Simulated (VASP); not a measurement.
Consider the following.

```xyz
6
Lattice="4.4525 0.0000 0.0000 0.0000 4.4525 0.0000 0.0000 0.0000 3.1478" Properties=species:S:1:pos:R:3 pbc="T T T"
Ir     0.0000     0.0000     0.0000
Ir     2.2262     2.2262     1.5739
O      1.3755     1.3755     0.0000
O      3.6018     0.8507     1.5739
O      0.8507     3.6018     1.5739
O      3.0769     3.0769     0.0000
```

The numbers are results of LDA (Ceperley-Alder, Perdew-Zunger), VASP's LDA PAW potentials (set 64) (plane waves; VASP), not measurements. Run with 600 eV cut-off, 10×10×14 Γ-centred mesh, first-order Methfessel-Paxton smearing of 0.10 eV, potentials Ir O.

Each row applies one change to this cell, which was relaxed at other settings and keeps the small stress of the first row; at a fixed cut-off the stress holds a Pulay part, so it need not integrate to ΔE exactly. Stress is in GPa, positive when the cell is compressed.

```
change                                            ΔE (meV/atom)     σxx     σyy     σzz  largest shear component, with its sign (GPa)
------------------------------------------------  -------------  ------  ------  ------  --------------------------------------------
none                                                        0.0   -0.33   -0.33   -0.30                                          0.00
isotropic strain of +0.5 % with the ions relaxed            2.2   -4.63   -4.63   -5.89                                          0.00
isotropic strain of -0.5 % with the ions relaxed            2.6    4.24    4.24    5.90                                          0.00
isotropic strain of +1.0 % with the ions relaxed            9.0   -8.58   -8.58  -11.15                                          0.00
isotropic strain of -1.0 % with the ions relaxed           10.2    9.22    9.22   12.50                                          0.00
isotropic strain of +1.5 % with the ions relaxed           20.0  -12.21  -12.21  -16.01                                          0.00
isotropic strain of -1.5 % with the ions relaxed           23.3   14.59   14.59   19.60                                          0.00
isotropic strain of +2.0 % with the ions relaxed           35.1  -15.55  -15.55  -20.50                                          0.00
isotropic strain of -2.0 % with the ions relaxed           42.0   20.37   20.37   27.23                                          0.00
isotropic strain of +2.5 % with the ions relaxed           54.0  -18.63  -18.63  -24.65                                          0.00
isotropic strain of -2.5 % with the ions relaxed           66.7   26.59   26.59   35.43                                          0.00
isotropic strain of +3.0 % with the ions relaxed           76.4  -21.45  -21.45  -28.47                                          0.00
isotropic strain of -3.0 % with the ions relaxed           97.7   33.28   33.28   44.23                                          0.00
```

Failed runs are left out, and for metals the shear rows, which the mesh's noise covers.

The compound is IrO2 in the rutile structure.
